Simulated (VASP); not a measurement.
# CaTlCl3 (Pm-3m) in VASP: further runs, part 2 of 2

VASP 6.6.1. The steps go on from the part before.

## Step 3: Single point, PBE (strain hydro of +0.005)

INCAR reads:

```
PREC = Accurate
ENCUT = 520
EDIFF = 1E-7
ISMEAR = 0
SIGMA = 0.01
LREAL = False
LASPH = True
NELM = 60
ALGO = Normal
ISIF = 2
LWAVE = False
LCHARG = False
GGA = PE
NBANDS = 30
```

KPOINTS reads:

```
Automatic mesh
0
Gamma
  4 4 4
```

POSCAR reads:

```
CaTlCl3
1.0
    5.4229743455      0.0000000000      0.0000000000
    0.0000000000      5.4229743455      0.0000000000
    0.0000000000      0.0000000000      5.4229743455
Tl Ca Cl
1 1 3
Direct
    0.0000000000      0.0000000000      0.0000000000
    0.5000000000      0.5000000000      0.5000000000
    0.5000000000      0.5000000000      0.0000000000
    0.5000000000      0.0000000000      0.5000000000
    0.0000000000      0.5000000000      0.5000000000
```

Potentials or basis: VASP PAW PBE potentials, release 64 (Tl_d, Ca_sv, Cl).

Started as:

```sh
cat potpaw_PBE.64/Tl_d/POTCAR potpaw_PBE.64/Ca_sv/POTCAR potpaw_PBE.64/Cl/POTCAR > POTCAR
mpirun -np 1 vasp_std > vasp.out
```

OUTCAR:

```text
PREC = Accurate
   ENCUT = 520
   EDIFF = 1E-7
   ISMEAR = 0
   LREAL = False
   LASPH = True
   NELM = 60
   ISIF = 2
   GGA = PE

 ion  position               nearest neighbor table
   1  0.000  0.000  0.000-
   2  0.500  0.500  0.500-   3 2.71   4 2.71   5 2.71   3 2.71   4 2.71   5 2.71
   3  0.500  0.500  0.000-   2 2.71   2 2.71
   4  0.500  0.000  0.500-   2 2.71   2 2.71
   5  0.000  0.500  0.500-   2 2.71   2 2.71

  LATTYP: Found a simple cubic cell.
 ALAT       =     5.4229743455

  Lattice vectors:

 A1 = (   5.4229743455,   0.0000000000,   0.0000000000)
 A2 = (   0.0000000000,   5.4229743455,   0.0000000000)
 A3 = (   0.0000000000,   0.0000000000,   5.4229743455)

Analysis of symmetry for initial positions (statically):
=====================================================================
 Subroutine PRICEL returns:
 Original cell was already a primitive cell.

[... 157 lines left out ...]
  free energy    TOTEN  =       -18.80076402 eV

  energy without entropy =      -18.80076402  energy(sigma->0) =      -18.80076402

 E-fermi :  -0.2147     XC(G=0):  -7.9099

 val. band max:       -0.2736947219   @ k =   0.5000   0.5000   0.0000
 cond. band min:       3.6693090545   @ k =   0.5000   0.0000   0.0000
 fundamental gap:      3.9430037764
 Fermi energy:        -0.2147176613

 k-point     1 :       0.0000    0.0000    0.0000
  band No.  band energies     occupation
      1     -38.4546      2.00000
      2     -19.5004      2.00000
      3     -19.5004      2.00000
      4     -19.5004      2.00000
      5     -13.1168      2.00000
      6     -12.7702      2.00000
[... 319 lines left out ...]
     29       7.8046      0.00000
     30       7.8046      0.00000

------------------------ aborting loop because EDIFF is reached ----------------------------------------

  FORCE on cell =-STRESS in cart. coord.  units (eV):
  Direction    XX          YY          ZZ          XY          YZ          ZX
  --------------------------------------------------------------------------------------
  -------------------------------------------------------------------------------------
  Total       -0.3501972     -0.3501972     -0.3501972      0.0000000      0.0000000     -0.0000000
  in kB       -3.5181199     -3.5181199     -3.5181199      0.0000000      0.0000000     -0.0000000
  external PRESSURE =      -3.5181199 kB  Pullay stress =       0.0000000 kB

 VOLUME and BASIS-vectors are now :
 -----------------------------------------------------------------------------
  energy-cutoff  :      520.00
  volume of cell :      159.48
      direct lattice vectors                 reciprocal lattice vectors
     5.422974346  0.000000000  0.000000000     0.184400651  0.000000000  0.000000000
     0.000000000  5.422974346  0.000000000     0.000000000  0.184400651  0.000000000
     0.000000000  0.000000000  5.422974346     0.000000000  0.000000000  0.184400651

 POSITION                                       TOTAL-FORCE (eV/Angst)
 -----------------------------------------------------------------------------------
      0.00000      0.00000      0.00000         0.000000      0.000000      0.000000
      2.71149      2.71149      2.71149         0.000000      0.000000      0.000000
      2.71149      2.71149      0.00000         0.000000      0.000000      0.000000
      2.71149      0.00000      2.71149         0.000000      0.000000      0.000000
      0.00000      2.71149      2.71149         0.000000      0.000000      0.000000
 -----------------------------------------------------------------------------------
    total drift:                                0.000000      0.000000     -0.000000

  FREE ENERGIE OF THE ION-ELECTRON SYSTEM (eV)
  ---------------------------------------------------
  free  energy   TOTEN  =       -18.8007640173 eV

  energy  without entropy=      -18.8007640173  energy(sigma->0) =      -18.80076402
```

stdout:

```text
POSCAR found type information on POSCAR TlCaCl
 POSCAR found :  3 types and       5 ions
 scaLAPACK will be used
 LDA part: xc-table for (Slater+PW92), standard interpolation
 POSCAR, INCAR and KPOINTS ok, starting setup
 FFT: planning ... GRIDC
 FFT: planning ... GRID_SOFT
 FFT: planning ... GRID
 WAVECAR not read
 entering main loop
```

Run time: 70 s. Hardware: 1 thread of Intel Xeon Platinum 8488C (Sapphire Rapids), shared host; peak memory 0.27 GiB.

What came out:

```yaml
Free_energy: -18.8008 eV
Pressure: -0.4 GPa
Band_gap_on_the_k_mesh: 3.94 eV, indirect (least direct gap 4.29 eV)
```

Caveat: spin-orbit coupling is left out, which as a rule narrows the gap of such compounds by several tenths of an eV.

## Step 4: Single point, PBE (strain zz of -0.005)

INCAR reads:

```
PREC = Accurate
ENCUT = 520
EDIFF = 1E-7
ISMEAR = 0
SIGMA = 0.01
LREAL = F
LASPH = T
NELM = 60
ALGO = Normal
ISIF = 2
LWAVE = F
LCHARG = F
GGA = PE
NBANDS = 30
```

KPOINTS is that of step 3.

POSCAR, as its differences from that of step 3:

```diff
@@ -2,5 +2,5 @@
 1.0
-    5.4229743455      0.0000000000      0.0000000000
-    0.0000000000      5.4229743455      0.0000000000
-    0.0000000000      0.0000000000      5.4229743455
+    5.3959943736      0.0000000000      0.0000000000
+    0.0000000000      5.3959943736      0.0000000000
+    0.0000000000      0.0000000000      5.3690144018
 Tl Ca Cl
```

Potentials or basis: VASP PAW PBE potentials, release 64 (Tl_d, Ca_sv, Cl).

Started as:

```sh
cat potpaw_PBE.64/Tl_d/POTCAR potpaw_PBE.64/Ca_sv/POTCAR potpaw_PBE.64/Cl/POTCAR > POTCAR
mpirun -np 1 vasp_std > vasp.out
```

OUTCAR:

```text
PREC = Accurate
   ENCUT = 520
   EDIFF = 1E-7
   ISMEAR = 0
   LREAL = F
   LASPH = T
   NELM = 60
   ISIF = 2
   GGA = PE

 ion  position               nearest neighbor table
   1  0.000  0.000  0.000-
   2  0.500  0.500  0.500-   3 2.68   3 2.68   5 2.70   4 2.70   4 2.70   5 2.70
   3  0.500  0.500  0.000-   2 2.68   2 2.68
   4  0.500  0.000  0.500-   2 2.70   2 2.70
   5  0.000  0.500  0.500-   2 2.70   2 2.70

  LATTYP: Found a simple tetragonal cell.
 ALAT       =     5.3959943736
 C/A-ratio  =     0.9950000000

  Lattice vectors:

 A1 = (   5.3959943736,   0.0000000000,   0.0000000000)
 A2 = (   0.0000000000,   5.3959943736,   0.0000000000)
 A3 = (   0.0000000000,   0.0000000000,   5.3690144018)

Analysis of symmetry for initial positions (statically):
=====================================================================
 Subroutine PRICEL returns:
[... 167 lines left out ...]
  free energy    TOTEN  =       -18.80137132 eV

  energy without entropy =      -18.80137132  energy(sigma->0) =      -18.80137132

 E-fermi :  -0.0784     XC(G=0):  -7.9963

 val. band max:       -0.1554827741   @ k =   0.5000   0.0000   0.5000
 cond. band min:       3.7982596296   @ k =   0.0000   0.0000   0.5000
 fundamental gap:      3.9537424036
 Fermi energy:        -0.0784307755

 k-point     1 :       0.0000    0.0000    0.0000
  band No.  band energies     occupation
      1     -38.2483      2.00000
      2     -19.3057      2.00000
      3     -19.3035      2.00000
      4     -19.3035      2.00000
      5     -13.0426      2.00000
      6     -12.6826      2.00000
[... 583 lines left out ...]
     29       7.9786      0.00000
     30       7.9826      0.00000

------------------------ aborting loop because EDIFF is reached ----------------------------------------

  FORCE on cell =-STRESS in cart. coord.  units (eV):
  Direction    XX          YY          ZZ          XY          YZ          ZX
  --------------------------------------------------------------------------------------
  -------------------------------------------------------------------------------------
  Total        0.0634384      0.0634384      0.2879847      0.0000000      0.0000000      0.0000000
  in kB        0.6501670      0.6501670      2.9514976      0.0000000      0.0000000      0.0000000
  external PRESSURE =       1.4172772 kB  Pullay stress =       0.0000000 kB

 VOLUME and BASIS-vectors are now :
 -----------------------------------------------------------------------------
  energy-cutoff  :      520.00
  volume of cell :      156.33
      direct lattice vectors                 reciprocal lattice vectors
     5.395994374  0.000000000  0.000000000     0.185322654  0.000000000  0.000000000
     0.000000000  5.395994374  0.000000000     0.000000000  0.185322654  0.000000000
     0.000000000  0.000000000  5.369014402     0.000000000  0.000000000  0.186253924

 POSITION                                       TOTAL-FORCE (eV/Angst)
 -----------------------------------------------------------------------------------
      0.00000      0.00000      0.00000         0.000000      0.000000      0.000000
      2.69800      2.69800      2.68451         0.000000      0.000000      0.000000
      2.69800      2.69800      0.00000         0.000000      0.000000      0.000000
      2.69800      0.00000      2.68451         0.000000      0.000000      0.000000
      0.00000      2.69800      2.68451         0.000000      0.000000      0.000000
 -----------------------------------------------------------------------------------
    total drift:                                0.000000      0.000000     -0.000000

  FREE ENERGIE OF THE ION-ELECTRON SYSTEM (eV)
  ---------------------------------------------------
  free  energy   TOTEN  =       -18.8013713163 eV

  energy  without entropy=      -18.8013713163  energy(sigma->0) =      -18.80137132
```

OSZICAR:

```text
N       E                     dE             d eps       ncg     rms          rms(c)
DAV:   1     0.335404729283E+03    0.33540E+03   -0.20822E+04  1080   0.129E+03
DAV:   2     0.541246008174E+01   -0.32999E+03   -0.32088E+03  1370   0.309E+02
DAV:   3    -0.191658286095E+02   -0.24578E+02   -0.24447E+02  1558   0.771E+01
DAV:   4    -0.199315583249E+02   -0.76573E+00   -0.76431E+00  1772   0.120E+01
DAV:   5    -0.199581558739E+02   -0.26598E-01   -0.26596E-01  1536   0.141E+00    0.529E+00
DAV:   6    -0.190379046498E+02    0.92025E+00   -0.14970E+00  1148   0.479E+00    0.359E+00
DAV:   7    -0.188207966300E+02    0.21711E+00   -0.79184E-01  1360   0.341E+00    0.198E+00
DAV:   8    -0.188000891595E+02    0.20707E-01   -0.17323E-01  1300   0.191E+00    0.495E-01
DAV:   9    -0.188001529854E+02   -0.63826E-04   -0.18106E-02  1342   0.561E-01    0.241E-01
DAV:  10    -0.188013225782E+02   -0.11696E-02   -0.28177E-03  1258   0.321E-01    0.122E-01
DAV:  11    -0.188013461378E+02   -0.23560E-04   -0.59224E-04  1472   0.924E-02    0.220E-02
DAV:  12    -0.188013671243E+02   -0.20986E-04   -0.62306E-05  1290   0.402E-02    0.601E-03
DAV:  13    -0.188013705298E+02   -0.34055E-05   -0.82677E-06  1698   0.128E-02    0.289E-03
DAV:  14    -0.188013712519E+02   -0.72207E-06   -0.63605E-07  1172   0.375E-03    0.163E-03
DAV:  15    -0.188013713163E+02   -0.64484E-07   -0.28766E-07  1098   0.245E-03
   1 F= -.18801371E+02 E0= -.18801371E+02  d E =-.534957E-29
```

stdout:

```text
POSCAR found type information on POSCAR TlCaCl
 POSCAR found :  3 types and       5 ions
 scaLAPACK will be used
 LDA part: xc-table for (Slater+PW92), standard interpolation
 POSCAR, INCAR and KPOINTS ok, starting setup
 FFT: planning ... GRIDC
 FFT: planning ... GRID_SOFT
 FFT: planning ... GRID
 WAVECAR not read
 entering main loop
```

Run time: 92 s. Hardware: 1 thread of Intel Xeon Platinum 8488C (Sapphire Rapids), shared host; peak memory 0.29 GiB.

Results:

```
Free energy            : -18.8014 eV
Pressure               : 0.1 GPa
Band gap on the k mesh : 3.95 eV, indirect (least direct gap 4.31 eV)
```

Levels at points of the mesh, in eV from the valence-band top:
```tsv
k point	band 20	band 21	band 22	band 23	band 24	band 25
(0.00, 0.00, 0.00)	-0.34	-0.34	-0.34	5.75	5.75	5.75
(0.50, 0.00, 0.00)	-0.38	-0.36	-0.36	3.97	5.24	5.25
(0.50, 0.50, 0.00)	-0.81	-0.81	-0.01	4.81	4.81	4.82
(0.00, 0.00, 0.50)	-0.37	-0.36	-0.36	3.95	5.23	5.23
(0.50, 0.00, 0.50)	-0.83	-0.81	0.00	4.80	4.81	4.83
(0.50, 0.50, 0.50)	-0.01	0.00	0.00	5.55	5.55	5.55
```

Caveat: spin-orbit coupling is left out, which as a rule narrows the gap of such compounds by several tenths of an eV.

## Step 5: Summary

```csv
level,cell,gap on the mesh (eV),pressure (GPa)
BLYP,as given,3.92,1.2
PBE,strain hydro of +0.005,3.94,-0.4
PBE,strain zz of -0.005,3.95,0.1
```

Alike in all rows: task single point; potentials or basis VASP PAW PBE potentials, release 64 (Tl_d, Ca_sv, Cl); no spin polarisation; k mesh 4 × 4 × 4; cutoff (eV) 520; smearing gaussian 0.01 eV.

Caveats: spin-orbit coupling is left out, which as a rule narrows the gap of such compounds by several tenths of an eV; the PAW data sets were made with another functional, which shifts forces and pressure a little (some runs).

Total energies depend on the potentials used, so only differences within one code and one set of settings carry meaning.
